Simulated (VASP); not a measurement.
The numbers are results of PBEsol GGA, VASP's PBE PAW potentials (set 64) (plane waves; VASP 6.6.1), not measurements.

The input files of a VASP run:

POSCAR:
```
TeO2
1.0
  4.7375892257   0.0000000000   0.0000000000
  0.0000000000   4.8676017657   0.0000000000
  0.0000000000   0.0000000000   7.4714193359
Te O
4 8
Cart
  3.4718464392   2.5193498430   2.8129713410
  3.6345373993   2.3482519227   6.5486810089
  1.1030518264   4.7820528055   4.6584479949
  1.2657427865   0.0855489602   0.9227383270
  2.4350460967   0.6474523895   6.9796508716
  4.6713377419   4.2201493762   3.2439412036
  0.0662514838   1.7863484934   0.4917684643
  2.3025431290   3.0812532723   4.2274781323
  1.8839316969   1.1548922864   2.3907692008
  0.4848629159   3.7127094793   6.1264788688
  4.2527263098   1.2789085964   5.0806501351
  2.8536575288   3.5886931693   1.3449404671
```

KPOINTS:
```
Automatic mesh
0
Gamma
4 4 3
0 0 0
```

**INCAR**
```
SYSTEM = TeO2
PREC = Accurate
ENCUT = 520
EDIFF = 1E-6
NELM = 100
ALGO = Normal
LREAL = .FALSE.
LASPH = .TRUE.
ISMEAR = 0
SIGMA = 0.05
GGA = PS
LMAXMIX = 4
LWAVE = .FALSE.
LCHARG = .FALSE.
IBRION = 2
ISIF = 3
NSW = 60
EDIFFG = -0.02
```

POTCAR, in this order: Te O (PBE.64 set). Program: vasp_std.

Problem. Estimate the energy per atom (σ→0), volume per atom.

Solution. 
```yaml
energy per atom (σ→0): -5.720 eV/atom
volume_per_atom: 14.41 Å³/atom
```

File OSZICAR:
```
...
DAV:   6    -0.686392988848E+02   -0.46199E-06   -0.32190E-06  1360   0.918E-03
  11 F= -.68639299E+02 E0= -.68639299E+02  d E =-.325167E-03
       N       E                     dE             d eps       ncg     rms          rms(c)
DAV:   1    -0.686393602787E+02   -0.61856E-04   -0.17554E-02  1548   0.753E-01    0.481E-02
DAV:   2    -0.686393847999E+02   -0.24521E-04   -0.45085E-04  1821   0.109E-01    0.190E-02
DAV:   3    -0.686393826880E+02    0.21119E-05   -0.93148E-06  1994   0.172E-02    0.830E-03
DAV:   4    -0.686393820285E+02    0.65951E-06   -0.13382E-06   981   0.654E-03
  12 F= -.68639382E+02 E0= -.68639382E+02  d E =-.831437E-04
```

The structure comes from a computed database's TeO2 entry (P2_12_12_1); how it stands against other phases isn't given here. This run relaxes it. Symmetry was kept, so distortions that lower it aren't found. The start is the result of an earlier pass.
